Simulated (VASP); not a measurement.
Method: LDA (Ceperley-Alder, Perdew-Zunger), VASP's LDA PAW potentials (set 64) (plane waves; VASP).

The input files of a VASP run:

KPOINTS:
```
Automatic mesh
0
Gamma
4 4 4
0 0 0
```

File POSCAR:
```
CsPbBr3
1
    5.7791136098     0.0000000000     0.0000000000
    0.0000000000     5.7791136098     0.0000000000
    0.0000000000     0.0000000000     5.7791136098
Cs Pb Br
1 1 3
Direct
  0.0000000000   0.0000000000   0.0000000000
  0.5000000000   0.5000000000   0.5000000000
  0.5000000000   0.5000000000   0.0000000000
  0.0000000000   0.5000000000   0.5000000000
  0.5000000000   0.0000000000   0.5000000000
```

INCAR:
```
EDIFF = 1E-8
LEPSILON = .True.
LREAL = .False.
ENCUT = 400
SIGMA = 0.01   ! width (eV)
LCHARG = .False.
LWAVE = .False.
ISMEAR = 0
NELM = 100
LASPH = .True.   ! aspherical one-centre terms
ALGO = Normal
LMAXMIX = 4   ! l cut-off of mixed one-centre charges
SYSTEM = CsPbBr3
PREC = Accurate
```

POTCAR, in this order: Cs_sv Pb_d Br (LDA.64 set). Program: vasp_std.

The run wrote:

**OSZICAR**
```
...
       N       E                     dE             d eps       ncg     rms          rms(c)
RMM:   1    -0.351734273647E+01   -0.35173E+01   -0.21782E+01   922   0.564E+00
RMM:   2    -0.375593639347E+01   -0.23859E+00   -0.13321E-01   851   0.138E+00
RMM:   3    -0.377146665229E+01   -0.15530E-01   -0.27445E-02   874   0.383E-01
RMM:   4    -0.377248400480E+01   -0.10174E-02   -0.13439E-03   869   0.135E-01
RMM:   5    -0.377254244566E+01   -0.58441E-04   -0.27990E-04   884   0.584E-02
RMM:   6    -0.377254889543E+01   -0.64498E-05   -0.15812E-04   887   0.292E-02
RMM:   7    -0.377255182144E+01   -0.29260E-05    0.17742E-04   851   0.154E-02
RMM:   8    -0.377255200366E+01   -0.18222E-06    0.63630E-06   799   0.735E-03
RMM:   9    -0.377255212008E+01   -0.11642E-06   -0.18308E-05   775   0.450E-03
RMM:  10    -0.377255215788E+01   -0.37803E-07   -0.71385E-06   684   0.343E-03
RMM:  11    -0.377255216450E+01   -0.66197E-08   -0.70073E-06   658   0.266E-03
RMM:  12    -0.377255216517E+01   -0.66369E-09   -0.31984E-06   638   0.248E-03
RMM:  13    -0.377255217087E+01   -0.57058E-08   -0.44943E-06   653   0.243E-03
RMM:  14    -0.377255216492E+01    0.59542E-08    0.88082E-06   631   0.240E-03
RMM:  15    -0.377255216469E+01    0.23352E-09    0.98971E-06   637   0.239E-03
 Linear response to external field (no local field effect), progress :
  Direction:   3
       N       E                     dE             d eps       ncg     rms          rms(c)
RMM:   1    -0.181554932226E+01   -0.18155E+01   -0.92414E+00   916   0.494E+00
RMM:   2    -0.193681970107E+01   -0.12127E+00   -0.13364E-01   855   0.116E+00
RMM:   3    -0.193859390953E+01   -0.17742E-02   -0.11019E-02   862   0.329E-01
RMM:   4    -0.193875899334E+01   -0.16508E-03   -0.48694E-04   867   0.111E-01
RMM:   5    -0.193877461656E+01   -0.15623E-04   -0.14218E-04   876   0.512E-02
RMM:   6    -0.193877699905E+01   -0.23825E-05   -0.27879E-05   875   0.256E-02
RMM:   7    -0.193877765370E+01   -0.65465E-06   -0.33367E-05   839   0.143E-02
RMM:   8    -0.193877780971E+01   -0.15601E-06   -0.70447E-06   785   0.693E-03
RMM:   9    -0.193877793042E+01   -0.12071E-06   -0.12032E-05   717   0.449E-03
RMM:  10    -0.193877794615E+01   -0.15731E-07   -0.10872E-05   665   0.313E-03
RMM:  11    -0.193877795300E+01   -0.68487E-08   -0.12100E-05   643   0.243E-03
RMM:  12    -0.193877796292E+01   -0.99195E-08   -0.11545E-05   635   0.226E-03
RMM:  13    -0.193877795991E+01    0.30090E-08   -0.70691E-06   633   0.219E-03
RMM:  14    -0.193877796255E+01   -0.26451E-08    0.99145E-08   622   0.217E-03
 Linear response to external field, progress :
  Direction:   1
       N       E                     dE             d eps       ncg     rms          rms(c)
RMM:   1    -0.375700143313E+01   -0.37570E+01   -0.23285E+01  1655   0.565E+00
RMM:   2    -0.397252410234E+01   -0.21552E+00   -0.15973E-01  1524   0.138E+00    0.332E+00
RMM:   3    -0.377819393898E+01    0.19433E+00   -0.31584E-01  1365   0.264E+00    0.172E+00
RMM:   4    -0.383052107876E+01   -0.52327E-01   -0.30705E-01  1513   0.241E+00    0.361E-01
RMM:   5    -0.385780979581E+01   -0.27289E-01   -0.14914E-02  1578   0.651E-01    0.106E-01
RMM:   6    -0.387005991723E+01   -0.12250E-01   -0.10869E-03  1575   0.234E-01    0.322E-02
RMM:   7    -0.387088570854E+01   -0.82579E-03   -0.48036E-04  1553   0.783E-02    0.125E-02
RMM:   8    -0.387148235173E+01   -0.59664E-03    0.11244E-06  1610   0.359E-02    0.494E-03
RMM:   9    -0.387143630568E+01    0.46046E-04   -0.89798E-05  1572   0.152E-02    0.238E-03
RMM:  10    -0.387145951519E+01   -0.23210E-04    0.13236E-06  1629   0.681E-03    0.151E-03
RMM:  11    -0.387146242063E+01   -0.29054E-05    0.38137E-06  1652   0.379E-03    0.272E-04
RMM:  12    -0.387145636076E+01    0.60599E-05   -0.13976E-05  1574   0.248E-03    0.140E-04
RMM:  13    -0.387145508558E+01    0.12752E-05   -0.48572E-06  1532   0.197E-03    0.584E-05
RMM:  14    -0.387145549152E+01   -0.40594E-06   -0.18579E-06  1354   0.178E-03    0.192E-05
RMM:  15    -0.387145540775E+01    0.83769E-07   -0.63043E-06  1219   0.171E-03    0.129E-05
RMM:  16    -0.387145525225E+01    0.15550E-06   -0.57925E-06  1243   0.169E-03    0.502E-06
 Linear response to external field, progress :
  Direction:   2
       N       E                     dE             d eps       ncg     rms          rms(c)
RMM:   1    -0.375699512377E+01   -0.37570E+01   -0.23285E+01  1655   0.565E+00
RMM:   2    -0.397251932973E+01   -0.21552E+00   -0.15989E-01  1523   0.138E+00    0.332E+00
RMM:   3    -0.377815797395E+01    0.19436E+00   -0.31457E-01  1364   0.264E+00    0.172E+00
RMM:   4    -0.383051490441E+01   -0.52357E-01   -0.30688E-01  1515   0.241E+00    0.362E-01
RMM:   5    -0.385771495243E+01   -0.27200E-01   -0.14981E-02  1577   0.652E-01    0.106E-01
RMM:   6    -0.387003180666E+01   -0.12317E-01   -0.11491E-03  1573   0.235E-01    0.322E-02
RMM:   7    -0.387087724764E+01   -0.84544E-03   -0.13734E-04  1549   0.801E-02    0.124E-02
RMM:   8    -0.387147493053E+01   -0.59768E-03    0.11814E-04  1603   0.363E-02    0.489E-03
RMM:   9    -0.387143137406E+01    0.43556E-04   -0.70890E-05  1576   0.154E-02    0.231E-03
RMM:  10    -0.387145520011E+01   -0.23826E-04    0.10985E-05  1633   0.695E-03    0.154E-03
RMM:  11    -0.387145870241E+01   -0.35023E-05    0.20640E-06  1656   0.375E-03    0.171E-04
RMM:  12    -0.387145187943E+01    0.68230E-05   -0.19891E-05  1554   0.256E-03    0.115E-04
RMM:  13    -0.387145067474E+01    0.12047E-05   -0.41382E-06  1528   0.205E-03    0.434E-05
RMM:  14    -0.387145096767E+01   -0.29293E-06   -0.65019E-06  1362   0.186E-03    0.162E-05
RMM:  15    -0.387145090957E+01    0.58102E-07   -0.13196E-05  1219   0.179E-03    0.105E-05
RMM:  16    -0.387145101711E+01   -0.10754E-06   -0.13111E-05  1205   0.176E-03    0.778E-06
 Linear response to external field, progress :
  Direction:   3
       N       E                     dE             d eps       ncg     rms          rms(c)
RMM:   1    -0.375715339268E+01   -0.37572E+01   -0.23286E+01  1651   0.564E+00
RMM:   2    -0.397254580541E+01   -0.21539E+00   -0.16019E-01  1524   0.137E+00    0.332E+00
RMM:   3    -0.377832812385E+01    0.19422E+00   -0.31551E-01  1355   0.264E+00    0.172E+00
RMM:   4    -0.383062938615E+01   -0.52301E-01   -0.30681E-01  1516   0.241E+00    0.361E-01
RMM:   5    -0.385767933142E+01   -0.27050E-01   -0.14829E-02  1572   0.648E-01    0.107E-01
RMM:   6    -0.387009781335E+01   -0.12418E-01   -0.10887E-03  1570   0.233E-01    0.320E-02
RMM:   7    -0.387090993684E+01   -0.81212E-03   -0.53608E-04  1546   0.768E-02    0.124E-02
RMM:   8    -0.387152471897E+01   -0.61478E-03   -0.99883E-05  1601   0.358E-02    0.471E-03
RMM:   9    -0.387148459612E+01    0.40123E-04   -0.48806E-05  1576   0.155E-02    0.218E-03
RMM:  10    -0.387151276836E+01   -0.28172E-04   -0.13620E-05  1642   0.688E-03    0.126E-03
RMM:  11    -0.387151009115E+01    0.26772E-05   -0.96829E-06  1633   0.367E-03    0.183E-04
RMM:  12    -0.387150620503E+01    0.38861E-05    0.23367E-06  1578   0.252E-03    0.118E-04
RMM:  13    -0.387150534875E+01    0.85627E-06   -0.57451E-06  1534   0.199E-03    0.370E-05
RMM:  14    -0.387150568689E+01   -0.33814E-06   -0.14748E-05  1328   0.184E-03    0.167E-05
RMM:  15    -0.387150563588E+01    0.51008E-07   -0.11860E-05  1207   0.179E-03    0.144E-05
RMM:  16    -0.387150576376E+01   -0.12788E-06   -0.12335E-05  1197   0.177E-03    0.628E-06
```

File OUTCAR:
```
------------------------ aborting loop because EDIFF is reached ----------------------------------------

 HEAD OF MICROSCOPIC STATIC DIELECTRIC TENSOR (INDEPENDENT PARTICLE, excluding Hartree and local field effects)
 ------------------------------------------------------
           8.473675     0.000000     0.000000
           0.000000     8.473675     0.000000
          -0.000000     0.000000     8.473675
 ------------------------------------------------------

 MACROSCOPIC STATIC DIELECTRIC TENSOR (including local field effects in DFT)
 ------------------------------------------------------
           7.937253     0.000000     0.000000
          -0.000000     7.937253     0.000000
          -0.000000    -0.000000     7.937253
 ------------------------------------------------------

 PIEZOELECTRIC TENSOR (including local field effects)  for field in x, y, z        (e  Angst)
          XX          YY          ZZ          XY          YZ          ZX
  --------------------------------------------------------------------------------
  x     0.00000     0.00000     0.00000     0.00000     0.00000     0.00000
  y     0.00000     0.00000     0.00000     0.00000     0.00000     0.00000
  z     0.00000     0.00000     0.00000     0.00000     0.00000     0.00000

 PIEZOELECTRIC TENSOR (including local field effects)  for field in x, y, z        (C/m^2)
          XX          YY          ZZ          XY          YZ          ZX
  --------------------------------------------------------------------------------
  x     0.00000     0.00000     0.00000     0.00000     0.00000     0.00000
  y     0.00000     0.00000     0.00000     0.00000     0.00000     0.00000
  z     0.00000     0.00000     0.00000     0.00000     0.00000     0.00000

 BORN EFFECTIVE CHARGES (including local field effects) (in |e|, cummulative output)
 ---------------------------------------------------------------------------------
 ion    1
    1     1.57057    -0.00000    -0.00000
    2     0.00000     1.57057    -0.00000
    3     0.00000    -0.00000     1.57057
 ion    2
    1     4.51356     0.00000     0.00000
    2    -0.00000     4.51356     0.00000
    3    -0.00000     0.00000     4.51356
 ion    3
    1    -0.10881     0.00000     0.00000
    2     0.00000    -0.10881    -0.00000
    3    -0.00000     0.00000    -5.86651
 ion    4
    1    -5.86651    -0.00000    -0.00000
    2     0.00000    -0.10881     0.00000
    3    -0.00000    -0.00000    -0.10881
 ion    5
    1    -0.10881    -0.00000     0.00000
    2    -0.00000    -5.86651     0.00000
    3    -0.00000    -0.00000    -0.10881
```
(Selected blocks of OUTCAR.)

The dielectric response may not be converged in the k-mesh; for small gaps it tends to come out too large.

The structure comes from a computed database's CsPbBr3 entry (Pm-3m); how it stands against other phases isn't given here. It was relaxed first, which changed the volume by -8 %.
